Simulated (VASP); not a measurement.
These are PBE GGA, VASP's PBE PAW potentials (set 64) (plane waves; VASP) values and carry that method's errors.

A VASP calculation is set up with these files.

### INCAR
```
# general
SYSTEM   =  SrF2
PREC     =  Accurate
ENCUT    =  520
LREAL    =  .FALSE.   # projection in real space or not
LASPH    =  .TRUE.   # aspherical one-centre terms

# electronic loop
EDIFF    =  1E-6
NELM     =  100
ALGO     =  Normal
LMAXMIX  =  4   # l cut-off of mixed one-centre charges

# smearing
ISMEAR   =  0   # Gaussian
SIGMA    =  0.05   # width (eV)

# functional
GGA      =  PE

# ions
IBRION   =  2
NSW      =  40   # most ionic steps
ISIF     =  2   # forces and stress, cell fixed
EDIFFG   =  -0.01   # ionic stop

# output
LWAVE    =  .FALSE.
LCHARG   =  .FALSE.
```

### POSCAR
```
SrF2
1.0
  0.0000000000   2.9580000000   2.9580000000
  2.9580000000   0.0000000000   2.9580000000
  2.9580000000   2.9580000000   0.0000000000
Sr F
1 2
direct
 -0.0118323191   0.0118323191   0.0287356322
  0.2500000000   0.2500000000   0.2500000000
  0.7500000000   0.7500000000   0.7500000000
```

File KPOINTS:
```
Automatic mesh
0
G
 5 5 5
0 0 0
```

POTCAR, in this order: Sr_sv F (PBE.64 set). Program: vasp_std.

**Question.** What will the output report for the number of irreducible k-points (NKPTS), number of bands (NBANDS), largest plane-wave count, number of space-group operations, FFT grid (NGX, NGY, NGZ)?

**Answer.** 
The number of irreducible k-points (NKPTS) is 39 and the number of bands (NBANDS) comes out as 16. The largest plane-wave count is 1411 and the number of space-group operations comes out as 2. The FFT grid (NGX, NGY, NGZ) is 32 × 32 × 32.

The compound is SrF2 in the fluorite structure. In the starting cell atoms are displaced from their ideal sites. This run relaxes the ions in a fixed cell. Symmetry was kept, so distortions that lower it aren't found.
